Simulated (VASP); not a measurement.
These are PBE GGA, VASP's PBE PAW potentials (set 64) (plane waves; VASP) values and carry that method's errors.

VASP input:

POSCAR:
```
Ga32As31Te
1
   11.5222104212     0.0000000000     0.0000000000
    0.0000000000    11.5222104212     0.0000000000
    0.0000000000     0.0000000000    11.5222104212
Ga As Te
32 31 1
Direct
  0.4992637323   0.9988709093   0.9992120532
  0.7497732740   0.2499814995   0.9987187274
  0.7499182969   0.9985147177   0.2500255139
  0.0000764500   0.9999135225   0.9999262613
  0.2490888170   0.2492827454   0.9992185907
  0.4999244329   0.4996145275   0.9987488120
  0.7507663196   0.7511755030   0.9989506094
  0.2485889250   0.9985341325   0.2491396525
  0.4885710452   0.2381726042   0.2398868302
  0.7614976260   0.5115374886   0.2384904745
  0.5000771389   0.9980666398   0.5003075906
  0.7621681026   0.2380189526   0.5125024738
  0.7508070097   0.9984989362   0.7515313236
  0.0011747924   0.5007712204   0.9990188179
  0.2499191145   0.7500486922   0.9999471697
  0.0015039946   0.2500357682   0.2501466008
  0.2486767423   0.4998098614   0.2500126862
  0.5000301294   0.7513433712   0.2503078497
  0.0012122504   0.9986072809   0.5007688288
  0.2479569116   0.2498858587   0.5001470017
  0.4877828563   0.5116540872   0.5127567863
  0.7498803327   0.7514957196   0.4999171485
  0.2499417406   0.9998778261   0.7501329065
  0.5000685976   0.2497564027   0.7519946088
  0.7499917066   0.5000113355   0.7518847114
  0.0012742710   0.7511697506   0.2492831801
  0.0016432043   0.4999997252   0.4999298206
  0.2488011149   0.7511743035   0.5006885268
  0.0014495759   0.2492099174   0.7517359353
  0.2484038486   0.5008346713   0.7516968987
  0.4992683292   0.7513411194   0.7517278985
  0.0000931358   0.7501156561   0.7500546160
  0.6259663636   0.1228466078   0.1230958991
  0.8772723130   0.3738226566   0.1227388642
  0.8774530959   0.1225096491   0.3739287262
  0.1249047315   0.1248055284   0.1248111300
  0.3731539463   0.3757802053   0.1233620892
  0.6237976084   0.6272794305   0.1226740202
  0.8752461400   0.8750958965   0.1248468579
  0.3722154672   0.1220446664   0.3767156394
  0.8773365136   0.6273287472   0.3761373705
  0.6238506932   0.1223398967   0.6277069671
  0.8778021554   0.3763179566   0.6278736283
  0.8751282353   0.1247759438   0.8752197356
  0.1251798555   0.6251833805   0.1248607388
  0.3747825694   0.8747797764   0.1248960257
  0.1250054993   0.3750285548   0.3749523076
  0.3726623624   0.6271396901   0.3741042268
  0.6250093819   0.8750192820   0.3749979349
  0.1248792741   0.1246814375   0.6253990427
  0.3720191719   0.3734505215   0.6281221976
  0.6261531369   0.6275233629   0.6277301808
  0.8751588757   0.8748548038   0.6252418314
  0.3747289047   0.1246648874   0.8751748713
  0.6249905332   0.3749605019   0.8751222289
  0.8752941649   0.6252786319   0.8750425315
  0.1249682017   0.8749147220   0.3750100695
  0.1249209676   0.6252534168   0.6252327640
  0.3747838803   0.8749031152   0.6254104718
  0.1250556812   0.3749634198   0.8754681827
  0.3747906718   0.6250940656   0.8753010211
  0.6250097981   0.8750661883   0.8753424808
  0.1250052169   0.8750030409   0.8750155768
  0.6250957699   0.3751142697   0.3759354818
```

INCAR:
```
! general
SYSTEM     = Ga32As31Te
PREC       = Normal
ENCUT      = 400
LREAL      = Auto
LASPH      = T
ISYM       = 0
NELECT     = 259.0

! electronic loop
EDIFF      = 1E-6
NELM       = 100
NELMIN     = 4
ALGO       = Fast
LMAXMIX    = 4

! smearing
ISMEAR     = 0
SIGMA      = 0.05

! functional
GGA        = PE

! spin
ISPIN      = 2
MAGMOM     = 64*0.0156
NUPDOWN    = 1

! output
LWAVE      = T
LCHARG     = F
LORBIT     = 11

! other
LHYPERFINE = T
```

**KPOINTS**
```
Automatic mesh
0
Gamma
1 1 1
0 0 0
```

POTCAR, in this order: Ga As Te (PBE.64 set). Program: vasp_gam. Read from the step before: WAVECAR.

The run wrote:

OUTCAR:
```
 ion  position               nearest neighbor table
   1  0.499  0.999  0.999-  62 2.48  46 2.49  54 2.49  33 2.49
   2  0.750  0.250  0.999-  55 2.48  44 2.49  33 2.50  34 2.50
   3  0.750  0.999  0.250-  49 2.48  39 2.49  33 2.50  35 2.50
   4  0.000  1.000  1.000-  44 2.49  39 2.49  36 2.49  63 2.49
   5  0.249  0.249  0.999-  60 2.48  36 2.49  54 2.49  37 2.49
   6  0.500  0.500  0.999-  55 2.48  61 2.49  37 2.50  38 2.50
   7  0.751  0.751  0.999-  62 2.48  39 2.49  56 2.49  38 2.49
   8  0.249  0.999  0.249-  57 2.48  46 2.49  36 2.49  40 2.49
   9  0.489  0.238  0.240-  40 2.46  33 2.47  37 2.47  64 2.72
  10  0.761  0.512  0.238-  34 2.46  38 2.47  41 2.47  64 2.73
  11  0.500  0.998  0.500-  49 2.48  59 2.49  40 2.50  42 2.50
  12  0.762  0.238  0.513-  42 2.47  43 2.47  35 2.47  64 2.73
  13  0.751  0.998  0.752-  62 2.48  53 2.49  44 2.49  42 2.49
  14  0.001  0.501  0.999-  60 2.48  45 2.49  56 2.49  34 2.49
  15  0.250  0.750  1.000-  61 2.49  45 2.49  46 2.49  63 2.49
  16  0.002  0.250  0.250-  47 2.48  36 2.49  35 2.50  34 2.50
  17  0.249  0.500  0.250-  47 2.48  45 2.49  37 2.50  48 2.50
  18  0.500  0.751  0.250-  49 2.48  46 2.49  48 2.50  38 2.50
  19  0.001  0.999  0.501-  57 2.48  53 2.49  50 2.49  35 2.49
  20  0.248  0.250  0.500-  47 2.48  50 2.48  40 2.50  51 2.50
  21  0.488  0.512  0.513-  52 2.47  51 2.47  48 2.47  64 2.73
  22  0.750  0.751  0.500-  49 2.48  53 2.49  41 2.50  52 2.50
  23  0.250  1.000  0.750-  59 2.49  50 2.49  54 2.49  63 2.49
  24  0.500  0.250  0.752-  55 2.48  54 2.49  42 2.50  51 2.50
  25  0.750  0.500  0.752-  55 2.48  56 2.49  52 2.50  43 2.50
  26  0.001  0.751  0.249-  57 2.48  45 2.49  39 2.49  41 2.49
  27  0.002  0.500  0.500-  47 2.48  58 2.49  41 2.50  43 2.50
  28  0.249  0.751  0.501-  57 2.48  58 2.49  59 2.49  48 2.49
  29  0.001  0.249  0.752-  60 2.48  44 2.49  50 2.49  43 2.49
  30  0.248  0.501  0.752-  60 2.48  61 2.49  58 2.49  51 2.49
  31  0.499  0.751  0.752-  62 2.48  61 2.49  59 2.49  52 2.49
  32  0.000  0.750  0.750-  53 2.49  58 2.49  56 2.49  63 2.49
  33  0.626  0.123  0.123-   9 2.47   1 2.49   3 2.50   2 2.50
  34  0.877  0.374  0.123-  10 2.46  14 2.49   2 2.50  16 2.50
  35  0.877  0.123  0.374-  12 2.47  19 2.49  16 2.50   3 2.50
  36  0.125  0.125  0.125-  16 2.49   5 2.49   8 2.49   4 2.49
  37  0.373  0.376  0.123-   9 2.47   5 2.49  17 2.50   6 2.50
  38  0.624  0.627  0.123-  10 2.47   7 2.49   6 2.50  18 2.50
  39  0.875  0.875  0.125-   3 2.49   7 2.49  26 2.49   4 2.49
...
```

OSZICAR:
```
       N       E                     dE             d eps       ncg     rms          rms(c)
DAV:   1    -0.251691297168E+03   -0.25169E+03   -0.20234E-05   760   0.851E-03    0.391E-03
RMM:   2    -0.251691296748E+03    0.41979E-06   -0.26667E-06   462   0.276E-03    0.171E-03
RMM:   3    -0.251691296649E+03    0.99553E-07   -0.96684E-07   466   0.138E-03    0.950E-04
RMM:   4    -0.251691296656E+03   -0.75761E-08   -0.24848E-07   248   0.679E-04
   1 F= -.25169130E+03 E0= -.25166971E+03  d E =-.431830E-01  mag=     1.0000
```

File OUTCAR:
```
------------------------ aborting loop because EDIFF is reached ----------------------------------------
  FORCE on cell =-STRESS in cart. coord.  units (eV):
  Direction    XX          YY          ZZ          XY          YZ          ZX
  --------------------------------------------------------------------------------------
  Total       39.8183126     39.8108912     39.8158522      0.1551983     -0.0199514     -0.0763587
  in kB       41.7047986     41.6970255     41.7022216      0.1625512     -0.0208966     -0.0799763
  external PRESSURE =      41.7013486 kB  Pullay stress =       0.0000000 kB
  volume of cell :     1529.70
      direct lattice vectors                 reciprocal lattice vectors
    11.522210421  0.000000000  0.000000000     0.086788903  0.000000000  0.000000000
     0.000000000 11.522210421  0.000000000     0.000000000  0.086788903  0.000000000
     0.000000000  0.000000000 11.522210421     0.000000000  0.000000000  0.086788903
 POSITION                                       TOTAL-FORCE (eV/Angst)
 -----------------------------------------------------------------------------------
      5.75262     11.50920     11.51313        -0.010660     -0.003223      0.000066
      8.63905      2.88034     11.50745         0.004048     -0.000544      0.002592
      8.64072     11.50510      2.88085         0.004180      0.004393      0.002426
      0.00088     11.52121     11.52136         0.007329     -0.006365     -0.005829
      2.87005      2.87229     11.51321        -0.002658     -0.005193      0.002523
      5.76023      5.75666     11.50779         0.004573      0.004876      0.002228
      8.65049      8.65520     11.51012         0.010123      0.002792      0.000519
      2.86429     11.50532      2.87064        -0.001905     -0.000670     -0.005357
      5.62942      2.74427      2.76403        -0.006501      0.002886     -0.017509
      8.77414      5.89404      2.74794        -0.001250      0.001698      0.001434
      5.76199     11.49993      5.76465         0.000725      0.007068      0.000277
      8.78186      2.74250      5.90516         0.005416      0.003527      0.004165
      8.65096     11.50491      8.65930         0.007513     -0.000445      0.003252
      0.01354      5.76999     11.51091         0.000212      0.007361     -0.001894
      2.87962      8.64222     11.52160        -0.007726      0.007959     -0.006933
      0.01733      2.88096      2.88224        -0.006032     -0.002345      0.000035
      2.86531      5.75891      2.88070         0.005839      0.002176      0.004297
      5.76145      8.65714      2.88410        -0.000741     -0.002694     -0.002157
      0.01397     11.50616      5.76996         0.003576     -0.002913      0.011582
      2.85701      2.87924      5.76280         0.008709     -0.000843      0.004738
      5.62034      5.89539      5.90809        -0.002380     -0.003379     -0.013157
      8.64028      8.65889      5.76015        -0.000997     -0.007868      0.004179
      2.87988     11.52080      8.64319        -0.007880     -0.007028      0.009046
      5.76190      2.87775      8.66464        -0.003412      0.003562     -0.007762
      8.64156      5.76124      8.66337         0.002340      0.002415     -0.005378
      0.01468      8.65514      2.87229         0.000605      0.001566     -0.007556
      0.01893      5.76110      5.76030        -0.006711      0.000557      0.003605
      2.86674      8.65519      5.76904        -0.003129      0.002868      0.012840
      0.01670      2.87145      8.66166        -0.001762     -0.004776      0.004915
      2.86216      5.77072      8.66121         0.002299      0.004727     -0.001441
      5.75267      8.65711      8.66157        -0.008097     -0.001253      0.005653
      0.00107      8.64299      8.64229         0.007226      0.006802      0.008982
      7.21252      1.41546      1.41834         0.000460     -0.003302      0.002116
     10.10812      4.30726      1.41422        -0.001429      0.000723      0.002624
     10.11020      1.41158      4.30849        -0.003429      0.004384      0.002177
      1.43918      1.43804      1.43810        -0.002030     -0.005125     -0.000381
      4.29956      4.32982      1.42140        -0.003063     -0.001427     -0.004001
      7.18753      7.22765      1.41348        -0.001952     -0.002501     -0.002911
     10.08477     10.08304      1.43851         0.003556     -0.001007     -0.002191
      4.28874      1.40622      4.34060        -0.000557      0.004986     -0.000205
     10.10886      7.22821      4.33393         0.002653     -0.000753     -0.000274
      7.18814      1.40963      7.23257        -0.000254      0.005886     -0.000107
     10.11422      4.33601      7.23449        -0.001921     -0.006092     -0.001236
     10.08341      1.43769     10.08447         0.001418     -0.003517      0.003644
      1.44235      7.20349      1.43867        -0.000887      0.001302     -0.001734
      4.31832     10.07940      1.43908        -0.000245     -0.001520     -0.000972
      1.44034      4.32116      4.32028        -0.000371     -0.000648      0.000493
      4.29389      7.22604      4.31051        -0.000234      0.003916     -0.001559
      7.20149     10.08216      4.32081        -0.000162     -0.003928     -0.000328
      1.43889      1.43661      7.20598         0.001309     -0.006435      0.001886
      4.28648      4.30298      7.23736         0.004557      0.004066     -0.010095
      7.21467      7.23046      7.23284        -0.001494     -0.000970      0.001776
     10.08376     10.08026      7.20417         0.001410     -0.002182     -0.000236
      4.31771      1.43642     10.08395         0.000909     -0.005031     -0.002440
      7.20127      4.32037     10.08334        -0.000152     -0.000408     -0.000711
     10.08532      7.20459     10.08242         0.001710      0.002348      0.000151
      1.43991     10.08095      4.32094         0.001320      0.000172      0.003080
      1.43937      7.20430      7.20406         0.001650      0.001459      0.002561
      4.31834     10.08082      7.20611        -0.005270     -0.001228      0.003037
      1.44092      4.32041     10.08733         0.001356      0.000999     -0.000144
      4.31842      7.20247     10.08540        -0.003519      0.002217     -0.000996
      7.20149     10.08270     10.08588        -0.002266      0.000117      0.001951
      1.44034     10.08197     10.08211         0.000080     -0.001443     -0.000848
      7.20248      4.32215      4.33161         0.003973     -0.002754     -0.008509
 -----------------------------------------------------------------------------------
    total drift:                               -0.003223     -0.021029      0.045370
  FREE ENERGIE OF THE ION-ELECTRON SYSTEM (eV)
  ---------------------------------------------------
  free  energy   TOTEN  =      -251.6912966561 eV

  energy  without entropy=     -251.6481136513  energy(sigma->0) =     -251.66970515

 total charge

# of ion       s       p       d       tot
------------------------------------------
    1        1.090   1.146   0.128   2.364
    2        1.095   1.136   0.126   2.358
    3        1.095   1.137   0.126   2.358
    4        1.092   1.139   0.127   2.358
    5        1.091   1.146   0.128   2.364
    6        1.095   1.136   0.126   2.358
    7        1.091   1.146   0.128   2.365
    8        1.090   1.147   0.128   2.365
    9        1.107   1.117   0.126   2.349
   10        1.107   1.116   0.125   2.348
   11        1.095   1.137   0.127   2.359
   12        1.107   1.114   0.125   2.346
   13        1.090   1.147   0.128   2.365
   14        1.090   1.147   0.128   2.365
   15        1.092   1.139   0.127   2.358
   16        1.095   1.137   0.126   2.358
   17        1.095   1.137   0.126   2.358
   18        1.095   1.136   0.126   2.357
   19        1.090   1.147   0.128   2.365
   20        1.095   1.137   0.126   2.358
...
```
(Selected blocks of OUTCAR.)

The cell is charged, with a uniform compensating background, and neither the total energy nor the pressure is corrected for it.  The supercell is sampled at Γ alone, which is coarse: total energies, pressure and levels can be off, energies of defects by several tenths of an eV.

The cell is a supercell with a defect, built from GaAs (zinc blende): Te_As, charge -2. Te on an As site is a shallow donor, so the extra electrons sit in the host's conduction band, spread over the whole cell, and not in a level bound to the defect. This charge is a forced filling of the cell, not a stable charge state of the defect.
